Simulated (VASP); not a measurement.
# PmTe with PBEsol: from relaxation to properties

Aim: relax PmTe, then compute properties on the relaxed cell. The steps: full relaxation (PBEsol), second relaxation, single point with fields (PBEsol), band structure (PBEsol), density of states (PBEsol), band structure (r2SCAN), elastic tensor by finite strains (PBEsol), core levels (PBEsol) and independent-particle dielectric function (PBEsol). The cell is invented: it takes the structure of a Materials Project entry for PmS (space group 225 there), with some of its atoms replaced by other elements, volume scaled by an estimate. It may not be a known or stable phase.

Method: PBEsol, spin-polarised from a ferromagnetic start (one magnetic atom a cell); plane waves and PAW (Pm, Te), in the first sound run; inputs show where later runs differ, in VASP 6.6.1.

### 1. The structure

Before any relaxation, the start is as follows. It takes space group Fm-3m (No. 225, cubic). Conventional cell: a = 6.105 Å, b = 6.105 Å, c = 6.105 Å, α = 90.00°, β = 90.00°, γ = 90.00°. Pm has 6 Te at 3.05 Å nearest. Nearest to Te lie 6 Pm at 3.05 Å. It derives from PmS. it takes the structure of a Materials Project entry for PmS (space group 225 there), with some of its atoms replaced by other elements, volume scaled by an estimate. Farther neighbours and most contacts between anions are not listed.

Coordinates:

```
Pm Te
1.0
     0.00000    3.05235    3.05235
     3.05235    0.00000    3.05235
     3.05235    3.05235    0.00000
Pm Te
1 1
Direct
  0.00000 0.00000 0.00000
  0.50000 0.50000 0.50000
```

### 2. Full relaxation (PBEsol)

Properties are meant for the cell that this level of theory prefers, so cell and atoms are relaxed first (ISIF = 3) until forces and stress are small; EDIFFG sets the threshold. PBEsol restores the gradient expansion of exchange and is tuned for the cells of solids.

INCAR reads:

```
SYSTEM = PmTe
PREC = Accurate
ENCUT = 450
EDIFF = 1E-06
NELM = 100
ISMEAR = 0
SIGMA = 0.05
LREAL = .FALSE.
ALGO = Normal
GGA = PS
ISPIN = 2
MAGMOM = 4 0
LMAXMIX = 6
LORBIT = 11
LWAVE = .FALSE.
LCHARG = .FALSE.
IBRION = 2
NSW = 60
ISIF = 3
EDIFFG = -0.01
```

POSCAR reads:

```
PmTe
1.0
    0.0000000000      3.0523460000      3.0523460000
    3.0523460000      0.0000000000      3.0523460000
    3.0523460000      3.0523460000      0.0000000000
Pm Te
1 1
Direct
    0.0000000000      0.0000000000      0.0000000000
    0.5000000000      0.5000000000      0.5000000000
```

KPOINTS reads:

```
Automatic mesh
0
Gamma
8 8 8
0 0 0
```

PAW data sets: Pm and Te (PBE family, release 64).

On the command line:

```bash
$ mpirun -np 1 vasp_std
```

Output:

```text
[banner, memory and clock lines left out]
running    1 mpi-ranks, on    1 nodes
 distrk:  each k-point on    1 cores,    1 groups
 distr:  one band on    1 cores,    1 groups

 POSCAR found type information on POSCAR PmTe
 POSCAR found :  2 types and       2 ions
|                                                                             |
|               ----> ADVICE to this user running VASP <----                  |
|                                                                             |
|     You enforced a specific xc type in the INCAR file but a different       |
|     [... a line on the potential file left out ...]
|     I HOPE YOU KNOW WHAT YOU ARE DOING!                                     |
|                                                                             |

 LDA part: xc-table for (Slater+PW92), standard interpolation
 POSCAR, INCAR and KPOINTS ok, starting setup
 FFT: planning ... GRIDC
 FFT: planning ... GRID_SOFT
 FFT: planning ... GRID
 WAVECAR not read
 entering main loop
       N       E                     dE             d eps       ncg     rms          rms(c)
DAV:   1     0.156962029642E+03    0.15696E+03   -0.78884E+03  1856   0.157E+03
DAV:   2     0.574236567760E+01   -0.15122E+03   -0.14332E+03  2424   0.256E+02
DAV:   3    -0.126996654820E+02   -0.18442E+02   -0.18223E+02  2800   0.116E+02
DAV:   4    -0.133141653652E+02   -0.61450E+00   -0.60727E+00  2992   0.197E+01
DAV:   5    -0.133450343529E+02   -0.30869E-01   -0.30824E-01  2704   0.388E+00    0.311E+01
DAV:   6    -0.162035693957E+02   -0.28585E+01   -0.18756E+01  2768   0.455E+01    0.200E+01
DAV:   7    -0.147572058292E+02    0.14464E+01   -0.16495E+01  3048   0.491E+01    0.165E+01
DAV:   8    -0.146809216958E+02    0.76284E-01   -0.17953E+00  2944   0.115E+01    0.742E+00
DAV:   9    -0.146240091471E+02    0.56913E-01   -0.22156E-01  3072   0.474E+00    0.314E+00
DAV:  10    -0.146237611346E+02    0.24801E-03   -0.17031E-01  3016   0.362E+00    0.980E-01
DAV:  11    -0.146333715428E+02   -0.96104E-02   -0.48365E-02  3264   0.156E+00    0.539E-01
DAV:  12    -0.146339767262E+02   -0.60518E-03   -0.65156E-03  2976   0.750E-01    0.234E-01
DAV:  13    -0.146336111122E+02    0.36561E-03   -0.25122E-03  2760   0.363E-01    0.181E-01
DAV:  14    -0.146333749110E+02    0.23620E-03   -0.69163E-04  3216   0.193E-01    0.454E-02
DAV:  15    -0.146334090689E+02   -0.34158E-04   -0.40001E-05  2840   0.580E-02    0.291E-02
DAV:  16    -0.146334074337E+02    0.16352E-05   -0.10233E-05  2160   0.208E-02    0.116E-02
DAV:  17    -0.146334063791E+02    0.10546E-05   -0.36027E-06  1600   0.179E-02    0.401E-03
DAV:  18    -0.146334061620E+02    0.21709E-06   -0.36901E-07  1424   0.950E-03
   1 F= -.14633406E+02 E0= -.14625781E+02  d E =-.146334E+02  mag=     4.7648
 curvature:   0.00 expect dE= 0.000E+00 dE for cont linesearch  0.000E+00
 trial: gam= 0.00000 g(F)=  0.385E-60 g(S)=  0.304E+00 ort = 0.000E+00 (trialstep = 0.100E+01)
 search vector abs. value=  0.304E+00
 bond charge predicted
       N       E                     dE             d eps       ncg     rms          rms(c)
DAV:   1    -0.321503558614E+02   -0.17517E+02   -0.13478E+02  2264   0.150E+02    0.514E+01
DAV:   2    -0.154426786910E+03   -0.12228E+03   -0.26578E+03  3472   0.419E+02    0.111E+02
DAV:   3    -0.541357047440E+02    0.10029E+03   -0.78526E+01  2912   0.832E+01    0.631E+01
DAV:   4    -0.215483710530E+02    0.32587E+02   -0.35980E+01  3080   0.467E+01    0.390E+01
DAV:   5    -0.144622501055E+02    0.70861E+01   -0.44281E+01  3496   0.408E+01    0.225E+01
DAV:   6    -0.151525040572E+02   -0.69025E+00   -0.12103E+00  2568   0.927E+00    0.145E+01
DAV:   7    -0.156043235960E+02   -0.45182E+00   -0.80592E-01  3208   0.607E+00    0.131E+01
DAV:   8    -0.156808973109E+02   -0.76574E-01   -0.55702E-01  3288   0.483E+00    0.132E+01
DAV:   9    -0.148966806994E+02    0.78422E+00   -0.16972E+00  3128   0.928E+00    0.754E+00
DAV:  10    -0.147710812724E+02    0.12560E+00   -0.34936E-01  3104   0.475E+00    0.901E+00
DAV:  11    -0.147041232901E+02    0.66958E-01   -0.52550E-01  3048   0.543E+00    0.651E+00
DAV:  12    -0.147158489902E+02   -0.11726E-01   -0.18262E-01  3320   0.333E+00    0.486E+00
DAV:  13    -0.147956011653E+02   -0.79752E-01   -0.24645E-01  3096   0.387E+00    0.340E+00
DAV:  14    -0.147257079602E+02    0.69893E-01   -0.13670E-01  2960   0.352E+00    0.246E+00
DAV:  15    -0.147194062456E+02    0.63017E-02   -0.27948E-02  3024   0.125E+00    0.133E+00
DAV:  16    -0.147114617052E+02    0.79445E-02   -0.55218E-03  3104   0.809E-01    0.221E+00
DAV:  17    -0.147111806205E+02    0.28108E-03   -0.11804E-02  3112   0.849E-01    0.141E+00
DAV:  18    -0.147121928392E+02   -0.10122E-02   -0.22205E-02  3120   0.109E+00    0.205E-01
DAV:  19    -0.147121035471E+02    0.89292E-04   -0.89208E-04  2840   0.301E-01    0.109E-01
DAV:  20    -0.147120763693E+02    0.27178E-04   -0.34955E-04  3272   0.153E-01    0.506E-02
DAV:  21    -0.147120856143E+02   -0.92451E-05   -0.72101E-05  2944   0.632E-02    0.682E-02
DAV:  22    -0.147120895162E+02   -0.39018E-05   -0.17766E-05  2968   0.311E-02    0.457E-02
DAV:  23    -0.147120810822E+02    0.84340E-05   -0.10403E-05  2056   0.341E-02    0.247E-02
DAV:  24    -0.147120766838E+02    0.43984E-05   -0.10845E-05  2208   0.308E-02    0.140E-02
DAV:  25    -0.147120760849E+02    0.59888E-06   -0.16656E-06  1656   0.137E-02
   2 F= -.14712076E+02 E0= -.14703262E+02  d E =-.786699E-01  mag=     4.8700
[...]
3 F= -.14731124E+02 E0= -.14722696E+02  d E =-.977180E-01  mag=     4.8559
 curvature:  -0.35 expect dE=-0.176E-04 dE for cont linesearch -0.176E-04
 ZBRENT: interpolating
 opt :   0.6901  next Energy=   -14.731147 (dE=-0.977E-01)
 bond charge predicted
       N       E                     dE             d eps       ncg     rms          rms(c)
DAV:   1    -0.147338541771E+02   -0.27302E-02   -0.32237E-02  2528   0.182E+00    0.577E-01
DAV:   2    -0.147383388080E+02   -0.44846E-02   -0.11251E-01  2928   0.298E+00    0.159E+00
DAV:   3    -0.147311263030E+02    0.72125E-02   -0.53093E-02  2944   0.202E+00    0.150E-01
DAV:   4    -0.147311200638E+02    0.62392E-05   -0.71123E-04  2704   0.181E-01    0.603E-02
DAV:   5    -0.147310940596E+02    0.26004E-04   -0.22910E-04  3104   0.107E-01    0.214E-02
DAV:   6    -0.147310893332E+02    0.47263E-05   -0.10354E-05  3016   0.330E-02    0.125E-02
DAV:   7    -0.147310896868E+02   -0.35357E-06   -0.47469E-06  2472   0.202E-02
   4 F= -.14731090E+02 E0= -.14722641E+02  d E =-.976835E-01  mag=     4.8569
 curvature:  -0.45 expect dE=-0.736E-05 dE for cont linesearch -0.736E-05
 trial: gam= 0.00000 g(F)=  0.317E-60 g(S)=  0.165E-04 ort =-0.224E-02 (trialstep = 0.938E+00)
 search vector abs. value=  0.165E-04
 reached required accuracy - stopping structural energy minimisation
```

It took 4.9 min on 1 MPI rank of Intel Xeon Platinum 8488C (Sapphire Rapids), shared host; peak memory 0.22 GiB.

Lines that name or quote the potential files are left out of all logs, and their timing lines are given in words.

Parts of OUTCAR (step 2):

```text
ion  position               nearest neighbor table
   1  0.000  0.000  0.000-   2 3.05   2 3.05   2 3.05   2 3.05   2 3.05   2 3.05
   2  0.500  0.500  0.500-   1 3.05   1 3.05   1 3.05   1 3.05   1 3.05   1 3.05

  LATTYP: Found a face centered cubic cell.
 ALAT       =     6.1046920000

 Subroutine GETGRP returns: Found 48 space group operations
 (whereof 48 operations were pure point group operations)

The static configuration has the point symmetry O_h .

 Found     29 irreducible k-points:

   k-points           NKPTS =     29   k-points in BZ     NKDIM =     29   number of bands    NBANDS=     16

   dimension x,y,z NGX =    30 NGY =   30 NGZ =   30
   dimension x,y,z NGXF=    60 NGYF=   60 NGZF=   60

   ENCUT  =  450.0 eV  33.07 Ry    5.75 a.u.   7.47  7.47  7.47*2*pi/ulx,y,z

   NELECT =      21.0000    total number of electrons

 k-points in reciprocal lattice and weights: Automatic mesh
   0.00000000  0.00000000  0.00000000       0.002
   0.12500000  0.00000000  0.00000000       0.016
   0.25000000  0.00000000  0.00000000       0.016
   0.37500000  0.00000000  0.00000000       0.016
   0.50000000  0.00000000  0.00000000       0.008
   0.12500000  0.12500000  0.00000000       0.012
   0.25000000  0.12500000  0.00000000       0.047
   0.37500000  0.12500000  0.00000000       0.047
   0.50000000  0.12500000  0.00000000       0.047
[...]
-0.37500000  0.50000000  0.12500000       0.023
  -0.25000000  0.50000000  0.25000000       0.012

 average (electrostatic) potential at core
       1 -75.1289       2 -87.4634

 E-fermi :   6.9570

 spin component 1
 k-point     1 :       0.0000    0.0000    0.0000
  band No.  band energies     occupation
    ...
      8       5.0166      1.00000
      9       6.7838      1.00000
     10       6.7838      1.00000
     11       6.7838      1.00000
     12       6.9090      0.91288
     13       7.4670      0.00000
     14       7.4670      0.00000
     15       7.5142      0.00000
     16       7.5142      0.00000

 k-point     2 :       0.1250    0.0000    0.0000
  band No.  band energies     occupation
    ...
      8       4.7085      1.00000
      9       6.7442      1.00000
     10       6.7442      1.00000
     11       6.7846      1.00000
     12       6.8436      0.99934
     13       7.1074      0.00001
     14       7.1683      0.00000
     15       7.1683      0.00000
     16       7.7875      0.00000

 k-point     3 :       0.2500    0.0000    0.0000
  band No.  band energies     occupation
    ...
      8       4.1366      1.00000
      9       6.6918      1.00000
     10       6.6918      1.00000
     11       6.7663      1.00000
     12       6.7867      1.00000
     13       7.0129      0.05691
     14       7.0129      0.05691
     15       7.0524      0.00350
     16       8.2088      0.00000

 k-point     4 :       0.3750    0.0000    0.0000
  band No.  band energies     occupation
    ...
      8       3.6994      1.00000
      9       6.6633      1.00000
     10       6.6633      1.00000
     11       6.7762      1.00000
     12       6.7887      1.00000
     13       6.9614      0.45116
     14       6.9614      0.45114
     15       7.0571      0.00232
     16       8.7598      0.00000

 k-point     5 :       0.5000    0.0000    0.0000
  band No.  band energies     occupation
    ...
     10       6.6551      1.00000
     11       6.7896      1.00000
     12       6.7932      1.00000
     13       6.9488      0.59166
     14       6.9488      0.59164
     15       7.0646      0.00117
     16       9.5912      0.00000

 k-point     6 :       0.1250    0.1250    0.0000
  band No.  band energies     occupation
    ...
      8       4.8228      1.00000
      9       6.7520      1.00000
     10       6.7520      1.00000
     11       6.7620      1.00000
     12       6.7921      1.00000
     13       7.0943      0.00005
     14       7.2041      0.00000
     15       7.2041      0.00000
     16       7.2685      0.00000

  Total       -0.0151038     -0.0151038     -0.0151038     -0.0000000     -0.0000000      0.0000000
  in kB       -0.3847443     -0.3847443     -0.3847443     -0.0000000     -0.0000000      0.0000000
  external PRESSURE =      -0.3847443 kB  Pullay stress =       0.0000000 kB

  energy-cutoff  :      450.00
  volume of cell :       62.90
      direct lattice vectors                 reciprocal lattice vectors
    -0.000000000  3.156441416  3.156441416    -0.158406235  0.158406235  0.158406235
     3.156441416 -0.000000000  3.156441416     0.158406235 -0.158406235  0.158406235
     3.156441416  3.156441416 -0.000000000     0.158406235  0.158406235 -0.158406235

 POSITION                                       TOTAL-FORCE (eV/Angst)
 -----------------------------------------------------------------------------------
     -0.00000      3.15644      3.15644         0.000000      0.000000      0.000000
      3.15644      3.15644      3.15644         0.000000     -0.000000     -0.000000
 -----------------------------------------------------------------------------------
    total drift:                                0.000000      0.000000      0.000000

  FREE ENERGIE OF THE ION-ELECTRON SYSTEM (eV)
  ---------------------------------------------------
  free  energy   TOTEN  =       -14.7310896868 eV

  energy  without entropy=      -14.7141919522  energy(sigma->0) =      -14.72264082

 reached required accuracy - stopping structural energy minimisation

 total charge
# of ion       s       p       d       f       tot
--------------------------------------------------
    1        1.993   5.552   0.397   4.483  12.424
    2        1.342   2.140   0.027   0.000   3.508
--------------------------------------------------
tot          3.334   7.692   0.423   4.483  15.932

 magnetization (x)
# of ion       s       p       d       f       tot
--------------------------------------------------
    1       -0.015   0.001   0.084   4.441   4.511
    2       -0.008  -0.062   0.013   0.000  -0.057
--------------------------------------------------
tot         -0.022  -0.061   0.097   4.441   4.454

[... 6 further parts left out ...]
```

CONTCAR:

```
PmTe
   1.00000000000000
    -0.0000000000000000    3.1564414157105860    3.1564414157105860
     3.1564414157105860   -0.0000000000000000    3.1564414157105860
     3.1564414157105860    3.1564414157105860   -0.0000000000000000
  Pm              Te
     1     1
Direct
     1.0000000000000000    0.0000000000000000    0.0000000000000000
     0.5000000000000000    0.5000000000000000    0.5000000000000000
```

The cell holds one magnetic atom, so no antiferromagnetic order fits into it. The k-mesh is coarse for a metal. Without U or exact exchange the f electrons of Pm come out too delocalised, which can shrink the cell and pin f bands at the Fermi level. LASPH is off, so gradient terms of the non-spherical density inside the spheres are left out; for open d or f shells this can shift gaps and moments. The PAW data sets were made with PBE, which is usual practice but a small mismatch for other functionals. After so large a change of volume the plane waves of the start cell no longer fit, so the final stress carries a basis-set error. The run keeps the 48 symmetry operations of its start, so it cannot find a distortion of lower symmetry.

Step by step:

```csv
step,energy less that of the first step (eV),largest force (eV/Å),pressure (GPa),volume (Å³)
1,0.0000,0.0000,5.77,56.88
2,-0.0787,0.0000,-1.75,65.73
3,-0.0977,0.0000,0.07,62.77
4,-0.0977,0.0000,-0.04,62.90
```

```csv
"conventional cell, symmetrised",before,after,change
a (Å),6.105,6.313,+3.4 %
b (Å),6.105,6.313,+3.4 %
c (Å),6.105,6.313,+3.4 %
volume (Å³/atom),28.44,31.45,+10.6 %
```

Final coordinates:

```xyz
2
Lattice="0.0000 3.1564 3.1564 3.1564 0.0000 3.1564 3.1564 3.1564 0.0000" Properties=species:S:1:pos:R:3 pbc="T T T"
Pm    0.0000    0.0000    0.0000
Te    3.1564    3.1564    3.1564
```

This step gave:

```yaml
electrons: 21
bands: 16
irreducible_k_points: 29
symmetry_operations: 48
free_energy_toten: -14.73 eV
energy_at_zero_smearing: -14.72 eV
fermi_energy: 6.957 eV
pressure: -0.03847 GPa
moment_of_the_cell_from_the_last_line_of_the_log: 4.857 μB
metallic: yes
scf_cycles_over_all_ionic_steps: 64
```

Spin moment in the PAW sphere by atom:

```csv
atom,spin moment in the PAW sphere (μB)
Pm1,4.51
Te2,-0.06
```

It ends with forces that vanish by symmetry and a pressure of -0.04 GPa.

(Continued in part 2 of 5.)

[Lines on the potential files, build, host, timing and source positions are cut from VASP's logs without a mark.]

[Logs are printed without paths, hosts, clocks, repeated set-up lines and the standing remarks that a program may print on its own settings, such as how far it seeks lower states.]

[Hosts, paths, dates, database ids (printed as entryN), source tags and the programs' standing remarks are cut or masked in the printed files.]

[A measured line is paired with the nearest computed mode of its activity, which favours agreement.]

[In band tables of VASP the shares of atoms and orbitals are scaled to a sum of 1 inside the atoms' spheres.]
